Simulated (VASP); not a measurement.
All values below come from optB86b-vdW, VASP's PBE PAW potentials (set 64) (plane waves; VASP).

A VASP calculation is set up with these files.

KPOINTS:
```
K-points
0
gamma
  13 13 4
0 0 0
```

**POSCAR**
```
C
1.0
  1.2338764353  -2.1371361784   0.0000000000
  1.2338764353   2.1371361784   0.0000000000
  0.0000000000   0.0000000000   6.5854751067
C
4
direct
  0.0000000000   0.0000000000   0.2500000000
  0.0000000000   0.0000000000   0.7500000000
  0.3333330000   0.6666670000   0.2500000000
  0.6666670000   0.3333330000   0.7500000000
```

INCAR:
```
! general
SYSTEM   = C
PREC     = Accurate
ENCUT    = 520   ! plane-wave cut-off (eV)
LREAL    = .False.   ! projection in real space or not
LASPH    = .True.

! electronic loop
EDIFF    = 1E-6
NELM     = 100   ! most electronic steps
ALGO     = Normal   ! blocked Davidson

! smearing
ISMEAR   = 1
SIGMA    = 0.1   ! width (eV)

! functional
GGA      = MK
LUSE_VDW = .True.
AGGAC    = 0.0
PARAM1   = 0.1234
PARAM2   = 1.0

! ions
IBRION   = 2   ! conjugate gradients
NSW      = 60
ISIF     = 3
EDIFFG   = -0.02   ! ionic stop

! output
LWAVE    = .False.
LCHARG   = .False.
```

POTCAR, in this order: C (PBE.64 set). Program: vasp_std.

The resulting files:

### OSZICAR
```
       N       E                     dE             d eps       ncg     rms          rms(c)
DAV:   1     0.568461064457E+02    0.56846E+02   -0.84549E+03  1512   0.124E+03
DAV:   2    -0.307580448416E+02   -0.87604E+02   -0.80333E+02  2188   0.234E+02
DAV:   3    -0.347704907088E+02   -0.40124E+01   -0.39808E+01  1928   0.499E+01
DAV:   4    -0.348169338204E+02   -0.46443E-01   -0.46397E-01  1868   0.635E+00
DAV:   5    -0.348179997594E+02   -0.10659E-02   -0.10655E-02  1884   0.917E-01    0.896E+00
DAV:   6    -0.330854834569E+02    0.17325E+01   -0.17813E+00  1768   0.913E+00    0.522E+00
DAV:   7    -0.325429728818E+02    0.54251E+00   -0.19905E+00  1780   0.979E+00    0.132E+00
DAV:   8    -0.325484743550E+02   -0.55015E-02   -0.63536E-02  1744   0.174E+00    0.120E-01
DAV:   9    -0.325481720616E+02    0.30229E-03   -0.16061E-03  1916   0.323E-01    0.604E-02
DAV:  10    -0.325482810956E+02   -0.10903E-03   -0.18052E-04  1832   0.121E-01    0.372E-02
DAV:  11    -0.325482788363E+02    0.22594E-05   -0.35662E-06  1800   0.171E-02    0.298E-03
DAV:  12    -0.325482787497E+02    0.86527E-07   -0.20138E-07  1324   0.472E-03
   1 F= -.32548279E+02 E0= -.32548308E+02  d E =-.325483E+02
```

OUTCAR:
```
------------------------ aborting loop because EDIFF is reached ----------------------------------------
  FORCE on cell =-STRESS in cart. coord.  units (eV):
  Direction    XX          YY          ZZ          XY          YZ          ZX
  --------------------------------------------------------------------------------------
  Total       -0.0469367     -0.0469366      0.0692345      0.0000000     -0.0000000     -0.0000000
  in kB       -2.1652192     -2.1652182      3.1938323      0.0000000     -0.0000000     -0.0000000
  external PRESSURE =      -0.3788684 kB  Pullay stress =       0.0000000 kB
  volume of cell :       34.73
      direct lattice vectors                 reciprocal lattice vectors
     1.233876435 -2.137136178  0.000000000     0.405226963 -0.233957950  0.000000000
     1.233876435  2.137136178  0.000000000     0.405226963  0.233957950  0.000000000
     0.000000000  0.000000000  6.585475107     0.000000000  0.000000000  0.151849333
 POSITION                                       TOTAL-FORCE (eV/Angst)
 -----------------------------------------------------------------------------------
      0.00000      0.00000      1.64637         0.000000     -0.000000      0.000000
      0.00000      0.00000      4.93911         0.000000     -0.000000     -0.000000
      1.23388      0.71238      1.64637        -0.000000      0.000000      0.000000
      1.23388     -0.71238      4.93911         0.000000     -0.000000      0.000000
 -----------------------------------------------------------------------------------
    total drift:                               -0.000000     -0.000000      0.000000
  FREE ENERGIE OF THE ION-ELECTRON SYSTEM (eV)
  ---------------------------------------------------
  free  energy   TOTEN  =       -32.5482787497 eV

  energy  without entropy=      -32.5483650595  energy(sigma->0) =      -32.54830752

 reached required accuracy - stopping structural energy minimisation
```
(Selected blocks of OUTCAR.)

**OUTCAR**
```
 val. band max:        4.4685976202   @ k =   0.3077   0.3077   0.0000

 cond. band min:       5.1785729097   @ k =   0.3077   0.3077   0.0000


 Fermi energy:         4.5473950140

 k-point     1 :       0.0000    0.0000    0.0000
  band No.  band energies     occupation
      1     -14.8350      2.00000
      2     -14.4787      2.00000
      3      -3.8591      2.00000
      4      -1.6435      2.00000
      5       1.7080      2.00000
      6       1.7081      2.00000
      7       1.7307      2.00000
      8       1.7308      2.00000
      9       9.0202      0.00000
     10      13.0782      0.00000
     11      13.0813      0.00000
     12      13.1415      0.00000

 k-point     2 :       0.0769    0.0000    0.0000
  band No.  band energies     occupation
      1     -14.6942      2.00000
      2     -14.3408      2.00000
      3      -3.6875      2.00000
      4      -1.4842      2.00000
      5       1.1482      2.00000
      6       1.1869      2.00000
      7       1.4149      2.00000
      8       1.4481      2.00000
      9       9.1887      0.00000
     10      13.1260      0.00000
     11      13.2189      0.00000
     12      13.6738      0.00000

 k-point     3 :       0.1538   -0.0000    0.0000
  band No.  band energies     occupation
      1     -14.2730      2.00000
      2     -13.9285      2.00000
      3      -3.1759      2.00000
      4      -1.0112      2.00000
      5      -0.2897      2.00000
      6      -0.2181      2.00000
      7       0.7111      2.00000
      8       0.7585      2.00000
      9       9.6955      0.00000
     10      13.0629      0.00000
     11      13.2534      0.00000
     12      14.1714      0.00000

 k-point     4 :       0.2308    0.0000    0.0000
  band No.  band energies     occupation
      1     -13.5757      2.00000
      2     -13.2459      2.00000
      3      -2.3345      2.00000
      4      -2.1815      2.00000
      5      -2.0719      2.00000
      6      -0.2419      2.00000
...
```

The compound is C in the graphite structure. Graphite is a semimetal: the gap between the band edges printed above comes from the 13 × 13 × 4 mesh, which misses the K point (1/3, 1/3, 0), near which the bands meet. It was relaxed first. The start is the result of an earlier pass.
